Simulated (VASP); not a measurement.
Calculation: r2SCAN meta-GGA, VASP's PBE PAW potentials (set 64) (plane waves; VASP).

VASP input:

**INCAR**
```
# general
SYSTEM   =  TiC
PREC     =  Accurate
ENCUT    =  520   # plane-wave cut-off (eV)
LREAL    =  F
LASPH    =  T   # aspherical one-centre terms

# electronic loop
EDIFF    =  1E-6   # SCF stop (eV)
NELM     =  100
ALGO     =  Normal
LMAXMIX  =  4   # l cut-off of mixed one-centre charges
LMIXTAU  =  T

# smearing
ISMEAR   =  1   # Methfessel-Paxton
SIGMA    =  0.1   # width (eV)

# functional
METAGGA  =  R2SCAN

# ions
IBRION   =  2   # conjugate gradients
NSW      =  60
ISIF     =  3   # ions, shape and volume
EDIFFG   =  -0.02   # ionic stop

# output
LWAVE    =  F
LCHARG   =  F
```

**KPOINTS**
```
Automatic mesh
0
Gamma
9 9 7
0 0 0
```

### POSCAR
```
TiC
1
    3.5797253621     0.0000000000    -0.0000000000
   -1.7898626811     3.1001331138     0.0000000000
    0.0000000000    -0.0000000000     4.2607846768
Ti C
2 2
Direct
  0.3333330000   0.6666670000   0.9406084117
  0.6666670000   0.3333330000   0.4406084117
  0.3333330000   0.6666670000   0.4343915883
  0.6666670000   0.3333330000   0.9343915883
```

POTCAR, in this order: Ti_sv C (PBE.64 set). Program: vasp_std.

Output

**OSZICAR**
```
       N       E                     dE             d eps       ncg     rms          rms(c)
DAV:   1     0.363780245686E+03    0.36378E+03   -0.17365E+04  1928   0.197E+03
DAV:   2    -0.893727411676E+01   -0.37272E+03   -0.36196E+03  1928   0.554E+02
DAV:   3    -0.638371366126E+02   -0.54900E+02   -0.53248E+02  3536   0.174E+02
DAV:   4    -0.674275467705E+02   -0.35904E+01   -0.35808E+01  2532   0.445E+01
DAV:   5    -0.676416760424E+02   -0.21413E+00   -0.21408E+00  2832   0.908E+00    0.276E+01
DAV:   6    -0.494999518864E+02    0.18142E+02   -0.91337E+01  2564   0.100E+02    0.781E+00
DAV:   7    -0.480983354217E+02    0.14016E+01   -0.99013E+00  2592   0.275E+01    0.452E+00
DAV:   8    -0.483867090635E+02   -0.28837E+00   -0.33050E+00  2864   0.121E+01    0.316E+00
DAV:   9    -0.485767041719E+02   -0.19000E+00   -0.57005E-01  2396   0.619E+00    0.923E-01
DAV:  10    -0.486807304691E+02   -0.10403E+00   -0.44451E-01  2296   0.584E+00    0.493E-01
DAV:  11    -0.487155020582E+02   -0.34772E-01   -0.32213E-02  2896   0.144E+00    0.463E-01
DAV:  12    -0.487180693900E+02   -0.25673E-02   -0.45370E-04  2376   0.161E-01    0.476E-01
DAV:  13    -0.487473609236E+02   -0.29292E-01   -0.22803E-02  2160   0.116E+00    0.209E-01
DAV:  14    -0.487530901289E+02   -0.57292E-02   -0.21619E-02  2592   0.119E+00    0.192E-01
DAV:  15    -0.487528439372E+02    0.24619E-03   -0.17765E-03  2600   0.291E-01    0.115E-01
DAV:  16    -0.487525538267E+02    0.29011E-03   -0.11277E-03  2524   0.218E-01    0.201E-02
DAV:  17    -0.487528938423E+02   -0.34002E-03   -0.18403E-04  2256   0.125E-01    0.202E-02
DAV:  18    -0.487529188349E+02   -0.24993E-04   -0.27742E-05  3000   0.511E-02    0.196E-02
DAV:  19    -0.487529259044E+02   -0.70695E-05   -0.63944E-05  2392   0.516E-02    0.403E-03
DAV:  20    -0.487529261699E+02   -0.26551E-06   -0.29631E-06  1660   0.171E-02
   1 F= -.48752926E+02 E0= -.48753012E+02  d E =-.487529E+02
       N       E                     dE             d eps       ncg     rms          rms(c)
DAV:   1    -0.495341752103E+02   -0.78125E+00   -0.22056E+01  2288   0.690E+01    0.826E+00
DAV:   2    -0.489131450026E+02    0.62103E+00   -0.80305E+00  2448   0.297E+01    0.298E+00
DAV:   3    -0.487272969226E+02    0.18585E+00   -0.90479E-01  2600   0.703E+00    0.122E+00
DAV:   4    -0.487161523392E+02    0.11145E-01   -0.20646E-01  2440   0.375E+00    0.579E-01
DAV:   5    -0.487289281582E+02   -0.12776E-01   -0.12596E-02  2216   0.995E-01    0.354E-01
DAV:   6    -0.487354887751E+02   -0.65606E-02   -0.77604E-03  2540   0.488E-01    0.264E-01
DAV:   7    -0.487396514904E+02   -0.41627E-02   -0.62353E-03  2616   0.430E-01    0.127E-01
DAV:   8    -0.487403103690E+02   -0.65888E-03   -0.12528E-03  2556   0.252E-01    0.108E-01
DAV:   9    -0.487408270508E+02   -0.51668E-03   -0.12024E-03  2580   0.251E-01    0.374E-02
DAV:  10    -0.487408734558E+02   -0.46405E-04   -0.67601E-05  2700   0.710E-02    0.137E-02
DAV:  11    -0.487408848562E+02   -0.11400E-04   -0.29922E-05  2808   0.325E-02    0.103E-02
DAV:  12    -0.487408836642E+02    0.11921E-05   -0.16309E-06  1312   0.176E-02    0.378E-03
DAV:  13    -0.487408875624E+02   -0.38982E-05   -0.10423E-06  1192   0.111E-02    0.398E-03
DAV:  14    -0.487408866094E+02    0.95298E-06   -0.36994E-07  1164   0.705E-03
   2 F= -.48740887E+02 E0= -.48740972E+02  d E =0.120396E-01
       N       E                     dE             d eps       ncg     rms          rms(c)
DAV:   1    -0.490122150121E+02   -0.27133E+00   -0.69607E+00  2180   0.376E+01    0.453E+00
DAV:   2    -0.488046742442E+02    0.20754E+00   -0.17535E+00  2312   0.152E+01    0.161E+00
DAV:   3    -0.487637062859E+02    0.40968E-01   -0.18899E-01  2672   0.303E+00    0.537E-01
DAV:   4    -0.487615265784E+02    0.21797E-02   -0.49467E-02  2428   0.196E+00    0.327E-01
DAV:   5    -0.487658318902E+02   -0.43053E-02   -0.56419E-03  2592   0.618E-01    0.171E-01
DAV:   6    -0.487684550176E+02   -0.26231E-02   -0.69400E-03  2480   0.393E-01    0.138E-01
DAV:   7    -0.487690182629E+02   -0.56325E-03   -0.56628E-04  2644   0.204E-01    0.930E-02
DAV:   8    -0.487693966246E+02   -0.37836E-03   -0.91392E-04  2636   0.204E-01    0.329E-02
DAV:   9    -0.487695016501E+02   -0.10503E-03   -0.31576E-04  2844   0.100E-01    0.375E-02
DAV:  10    -0.487695404901E+02   -0.38840E-04   -0.26431E-05  2500   0.449E-02    0.775E-03
DAV:  11    -0.487695403729E+02    0.11720E-06   -0.11950E-05  2592   0.256E-02    0.493E-03
DAV:  12    -0.487695432259E+02   -0.28530E-05   -0.22717E-06  1620   0.140E-02    0.243E-03
DAV:  13    -0.487695427517E+02    0.47422E-06   -0.38126E-07  1120   0.854E-03
   3 F= -.48769543E+02 E0= -.48769632E+02  d E =-.166166E-01
       N       E                     dE             d eps       ncg     rms          rms(c)
DAV:   1    -0.487695940261E+02   -0.50800E-04   -0.15983E-03  2252   0.579E-01    0.693E-02
DAV:   2    -0.487695447759E+02    0.49250E-04   -0.43950E-04  2324   0.235E-01    0.242E-02
DAV:   3    -0.487695352289E+02    0.95469E-05   -0.46193E-05  2748   0.486E-02    0.836E-03
DAV:   4    -0.487695358275E+02   -0.59853E-06   -0.11531E-05  2452   0.300E-02    0.494E-03
DAV:   5    -0.487695369850E+02   -0.11575E-05   -0.88602E-07  1072   0.892E-03    0.287E-03
DAV:   6    -0.487695386724E+02   -0.16874E-05   -0.17471E-06  1484   0.742E-03    0.135E-03
DAV:   7    -0.487695389009E+02   -0.22847E-06   -0.31597E-07  1008   0.534E-03
   4 F= -.48769539E+02 E0= -.48769628E+02  d E =-.166127E-01
       N       E                     dE             d eps       ncg     rms          rms(c)
DAV:   1    -0.487701440045E+02   -0.60533E-03   -0.49318E-02  1960   0.317E+00    0.183E-01
DAV:   2    -0.487699756883E+02    0.16832E-03   -0.52827E-03  2072   0.711E-01    0.111E-01
DAV:   3    -0.487697594732E+02    0.21622E-03   -0.92012E-04  2412   0.393E-01    0.346E-02
DAV:   4    -0.487697265914E+02    0.32882E-04   -0.18722E-04  2100   0.186E-01    0.133E-02
DAV:   5    -0.487697402077E+02   -0.13616E-04   -0.50076E-05  2500   0.903E-02    0.764E-03
DAV:   6    -0.487697265726E+02    0.13635E-04   -0.13310E-05  2284   0.482E-02    0.486E-03
DAV:   7    -0.487697258063E+02    0.76635E-06   -0.42942E-06  1836   0.173E-02
   5 F= -.48769726E+02 E0= -.48769834E+02  d E =-.186905E-03
```

**OUTCAR**
```
------------------------ aborting loop because EDIFF is reached ----------------------------------------
  FORCE on cell =-STRESS in cart. coord.  units (eV):
  Direction    XX          YY          ZZ          XY          YZ          ZX
  --------------------------------------------------------------------------------------
  Total       -0.0008262     -0.0008262      0.0358511      0.0000000     -0.0000000      0.0000000
  in kB       -0.0273649     -0.0273649      1.1874766      0.0000000     -0.0000000      0.0000000
  external PRESSURE =       0.3775823 kB  Pullay stress =       0.0000000 kB
  volume of cell :       48.37
      direct lattice vectors                 reciprocal lattice vectors
     3.607895519 -0.000000000  0.000000000     0.277169889  0.160024109  0.000000000
    -1.803947759  3.124529185 -0.000000000     0.000000000  0.320048219  0.000000000
    -0.000000000 -0.000000000  4.290911494    -0.000000000  0.000000000  0.233050717
 POSITION                                       TOTAL-FORCE (eV/Angst)
 -----------------------------------------------------------------------------------
     -0.00000      2.08302      4.03457         0.000000     -0.000000     -0.014934
      1.80395      1.04151      1.88911        -0.000000      0.000000     -0.014934
     -0.00000      2.08302      1.86543        -0.000000     -0.000000      0.014934
      1.80395      1.04151      4.01089        -0.000000      0.000000      0.014934
 -----------------------------------------------------------------------------------
    total drift:                               -0.003076      0.001776     -0.005315
  FREE ENERGIE OF THE ION-ELECTRON SYSTEM (eV)
  ---------------------------------------------------
  free  energy   TOTEN  =       -48.7697258063 eV

  energy  without entropy=      -48.7700498295  energy(sigma->0) =      -48.76983381

 reached required accuracy - stopping structural energy minimisation
```
(Selected blocks of OUTCAR.)

**CONTCAR**
```
TiC
   1.00000000000000
     3.6078955188162611   -0.0000000000004555    0.0000000000000000
    -1.8039477594589186    3.1245291854206068   -0.0000000000000000
    -0.0000000000000000   -0.0000000000000000    4.2909114944098903
  Ti              C
     2     2
Direct
     0.3333330000000032    0.6666669999999968    0.9402593762222747
     0.6666669999999968    0.3333330000000032    0.4402593762222749
     0.3333330000000032    0.6666669999999968    0.4347406237777251
     0.6666669999999968    0.3333330000000032    0.9347406237777253
```

**OUTCAR**
```
 val. band max:        7.0724268208   @ k =   0.2222   0.2222   0.0000

 cond. band min:       7.2550053249   @ k =   0.3333   0.1111   0.0000


 Fermi energy:         7.2129097538

 k-point     1 :       0.0000    0.0000    0.0000
  band No.  band energies     occupation
      1     -51.6595      2.00000
      2     -51.5586      2.00000
      3     -26.9790      2.00000
      4     -26.9326      2.00000
      5     -26.9326      2.00000
      6     -26.7748      2.00000
      7     -26.7748      2.00000
      8     -26.5432      2.00000
      9      -4.9705      2.00000
     10      -2.8968      2.00000
     11       4.3774      2.00000
     12       4.3774      2.00000
     13       4.5109      2.00000
     14       4.5179      2.00000
     15       4.5179      2.00000
     16       8.1176     -0.00000
     17       8.1177     -0.00000
     18       8.9220     -0.00000
     19       9.3826      0.00000
     20      10.4215      0.00000

 k-point     2 :       0.1111    0.0000    0.0000
  band No.  band energies     occupation
      1     -51.6560      2.00000
      2     -51.5605      2.00000
      3     -26.9665      2.00000
      4     -26.9409      2.00000
      5     -26.9393      2.00000
      6     -26.7886      2.00000
      7     -26.7736      2.00000
      8     -26.5541      2.00000
      9      -4.8353      2.00000
     10      -2.8571      2.00000
     11       4.2094      2.00000
     12       4.4217      2.00000
     13       4.5023      2.00000
     14       4.5289      2.00000
     15       4.7605      2.00000
     16       7.6058     -0.00000
     17       8.0069     -0.00000
     18       9.1697     -0.00000
     19       9.7600      0.00000
     20      10.5187      0.00000

 k-point     3 :       0.2222    0.0000    0.0000
  band No.  band energies     occupation
      1     -51.6464      2.00000
      2     -51.5662      2.00000
      3     -26.9623      2.00000
      4     -26.9555      2.00000
      5     -26.9313      2.00000
...
```

Energy and stress use the plane-wave basis of the starting cell.

The structure was generated: TiC was put into the wurtzite type (P6_3mc), which need not be its known phase. This run relaxes it. The cell has left the wurtzite shape, already at this run's start: Ti and C lie almost in one plane, and each atom has five near neighbours instead of four. The result is a metal: band 17 is partly filled, so the "val. band max" and "cond. band min" lines only give the mesh levels next to the Fermi energy, not the edges of a gap. Symmetry was kept, so distortions that lower it aren't found. The start is the result of an earlier pass.
